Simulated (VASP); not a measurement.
Write the native input for VASP 6.6.1 that does the following.

```yaml
Task: single point
Functional: PBE
Potentials_or_basis: VASP PAW PBE potentials, release 64 (As, Sb, Ga_d)
Cutoff: 520 eV
k_mesh: 6 × 6 × 4
Occupations: fermi-dirac, width 0.02 eV
Spin: no spin polarisation
Dipole_correction: no
Further_INCAR_settings: ALGO = Fast; EDIFF = 1e-07; NBANDS = 26
```

The structure of Ga2SbAs lies in POSCAR:

```
Ga2SbAs
1.0
    4.1654452399      0.0000000000      0.0000000000
   -2.0827226200      3.6073813958      0.0000000000
    0.0000000000      0.0000000000      6.8697822356
As Sb Ga
1 1 2
Direct
    0.6666666667      0.3333333333     -0.0006127982
    0.3333333333      0.6666666667      0.4985818672
    0.6666666667      0.3333333333      0.6406815925
    0.3333333333      0.6666666667      0.1113493384
```

The cell was built by a generator and needn't be a form met in nature.

One way to write it, as run:

INCAR

```
SYSTEM = Ga2SbAs
PREC = Accurate
ENCUT = 520
EDIFF = 1E-7
ISMEAR = -1
SIGMA = 0.02
LREAL = .False.
LASPH = .True.
NELM = 80
ALGO = Fast
ISIF = 2
LWAVE = .False.
LCHARG = .True.
GGA = PE
LELF = .True.
LVHAR = .True.
NBANDS = 26
```

KPOINTS

```
regular mesh
0
Gamma
  6 6 4
  0 0 0
```

Potentials or basis: VASP PAW PBE potentials, release 64 (As, Sb, Ga_d).

Command:

```bash
$ cat potpaw_PBE.64/As/POTCAR potpaw_PBE.64/Sb/POTCAR potpaw_PBE.64/Ga_d/POTCAR > POTCAR
$ mpirun -np 1 vasp_std > vasp.out
```

It gave:

The pressure is 2.4 GPa. The largest force is 0.067 eV/Å. The band gap on the k mesh is none (metal or under the smearing width).

Wall time 61 s on 1 thread of AMD EPYC 9R45 (Zen 5) (shared host), peak memory 0.22 GiB.
